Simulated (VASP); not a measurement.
Output of a VASP run:

File OSZICAR:
```
       N       E                     dE             d eps       ncg     rms          rms(c)
DAV:   1     0.237156775210E+03    0.23716E+03   -0.11663E+04  1152   0.888E+02
DAV:   2    -0.283702801491E+01   -0.23999E+03   -0.23061E+03  1456   0.250E+02
DAV:   3    -0.248567069993E+02   -0.22020E+02   -0.21845E+02  1480   0.871E+01
DAV:   4    -0.253443345920E+02   -0.48763E+00   -0.48731E+00  1592   0.170E+01
DAV:   5    -0.253586255561E+02   -0.14291E-01   -0.14289E-01  1552   0.240E+00    0.225E+01
DAV:   6    -0.361380895060E+02   -0.10779E+02   -0.47541E+01  1368   0.117E+02    0.603E+01
DAV:   7    -0.189774364756E+02    0.17161E+02   -0.25858E+01  1256   0.946E+01    0.758E+00
DAV:   8    -0.193842420008E+02   -0.40681E+00   -0.35064E+00  1384   0.103E+01    0.430E+00
DAV:   9    -0.193820118518E+02    0.22301E-02   -0.18397E-01  1792   0.551E+00    0.251E+00
DAV:  10    -0.193749047163E+02    0.71071E-02   -0.30975E-02  1696   0.129E+00    0.146E+00
DAV:  11    -0.193749293384E+02   -0.24622E-04   -0.98425E-03  1680   0.980E-01    0.644E-01
DAV:  12    -0.193754713011E+02   -0.54196E-03   -0.18081E-03  1792   0.619E-01    0.391E-01
DAV:  13    -0.193752757442E+02    0.19556E-03   -0.10942E-03  1664   0.645E-01    0.182E-01
DAV:  14    -0.193753488906E+02   -0.73146E-04   -0.19920E-04  1616   0.963E-02    0.828E-02
DAV:  15    -0.193753643852E+02   -0.15495E-04   -0.30041E-05  1704   0.681E-02    0.454E-02
DAV:  16    -0.193753696242E+02   -0.52390E-05   -0.11657E-05  1616   0.475E-02    0.233E-02
DAV:  17    -0.193753732749E+02   -0.36507E-05   -0.44321E-06  1472   0.293E-02    0.122E-02
DAV:  18    -0.193753739012E+02   -0.62634E-06   -0.77542E-07  1096   0.175E-02
   1 F= -.19375374E+02 E0= -.19368299E+02  d E =-.141502E-01  mag=     3.5359
```

OUTCAR:
```
------------------------ aborting loop because EDIFF is reached ----------------------------------------
  FORCE on cell =-STRESS in cart. coord.  units (eV):
  Direction    XX          YY          ZZ          XY          YZ          ZX
  --------------------------------------------------------------------------------------
  Total       -0.1709044      1.5598389     -0.8025582      0.0000000      0.0000000      0.0000000
  in kB       -2.3564719     21.5074473    -11.0658724      0.0000000      0.0000000      0.0000000
  external PRESSURE =       2.6950343 kB  Pullay stress =       0.0000000 kB
  volume of cell :      116.20
      direct lattice vectors                 reciprocal lattice vectors
     3.760206000 -4.509401000  0.000000000     0.132971438 -0.110879472  0.000000000
     3.760206000  4.509401000  0.000000000     0.132971438  0.110879472  0.000000000
     0.000000000  0.000000000  3.426423000     0.000000000  0.000000000  0.291849547
 POSITION                                       TOTAL-FORCE (eV/Angst)
 -----------------------------------------------------------------------------------
      3.76021      0.00000      1.71321        -0.000000      0.000000      0.000000
      3.76021     -2.09904      1.71321         0.000000     -0.410879      0.000000
      3.76021      2.09904      1.71321         0.000000      0.410879     -0.000000
      2.13249      0.00000      0.00000        -0.008305      0.000000     -0.000000
      5.38792      0.00000      0.00000         0.008305      0.000000      0.000000
 -----------------------------------------------------------------------------------
    total drift:                                0.000000     -0.000000      0.000000
  FREE ENERGIE OF THE ION-ELECTRON SYSTEM (eV)
  ---------------------------------------------------
  free  energy   TOTEN  =       -19.3753739012 eV

  energy  without entropy=      -19.3612236864  energy(sigma->0) =      -19.36829879

 total charge

# of ion       s       p       d       tot
------------------------------------------
    1        0.408   0.596   6.032   7.036
    2        1.605   3.440   0.000   5.045
    3        1.605   3.440   0.000   5.045
    4        1.603   3.438   0.000   5.040
    5        1.603   3.438   0.000   5.040
--------------------------------------------------
tot          6.824  14.351   6.032  27.207

 magnetization (x)

# of ion       s       p       d       tot
------------------------------------------
    1        0.012   0.018   2.731   2.762
    2        0.004   0.174   0.000   0.178
    3        0.004   0.174   0.000   0.178
    4        0.005   0.071   0.000   0.076
    5        0.005   0.071   0.000   0.076
--------------------------------------------------
tot          0.030   0.509   2.731   3.270
```
(Selected blocks of OUTCAR.)

### POSCAR
```
FeCl4
1
    3.7602060000    -4.5094010000     0.0000000000
    3.7602060000     4.5094010000     0.0000000000
    0.0000000000     0.0000000000     3.4264230000
Fe Cl
1 4
Direct
  0.5000000000   0.5000000000   0.5000000000
  0.7327400000   0.2672600000   0.5000000000
  0.2672600000   0.7327400000   0.5000000000
  0.2835600000   0.2835600000   0.0000000000
  0.7164400000   0.7164400000   0.0000000000
```

### Question
Reconstruct the remaining input files.

### Answer
One answer among several that fit: the input of the run itself, PBEsol GGA, plane waves, VASP's PBE PAW potentials (set 64).

INCAR:
```
# general
SYSTEM  = FeCl4
PREC    = Accurate
ENCUT   = 300
LREAL   = F
LASPH   = T

# electronic loop
EDIFF   = 1E-6
NELM    = 100
ALGO    = Normal
LMAXMIX = 4

# smearing
ISMEAR  = -1
SIGMA   = 0.05

# functional
GGA     = PS

# spin
ISPIN   = 2

# ions
ISIF    = 2

# output
LWAVE   = F
LCHARG  = F
LORBIT  = 11
```

KPOINTS:
```
Automatic mesh
0
Gamma
3 3 5
0 0 0
```

POTCAR, in this order: Fe Cl (PBE.64 set). Program: vasp_std. The INCAR's line for the spin-polarised start is left out here.

At this cut-off the stress carries a Pulay error, which pulls relaxed volumes low. The run has a spin-polarised start. Other spin orders were not tried in this run.

The structure comes from a computed database's FeCl4 entry; how it stands against other phases isn't given here. The cell was not relaxed at this level: it is the entry's cell compressed on purpose, with the lattice scaled by 0.98, which makes its volume 5.9 % smaller than the entry's. The k-mesh is coarse (spacing up to 0.37 per Å, 2π included), so the numbers may not be converged in it.
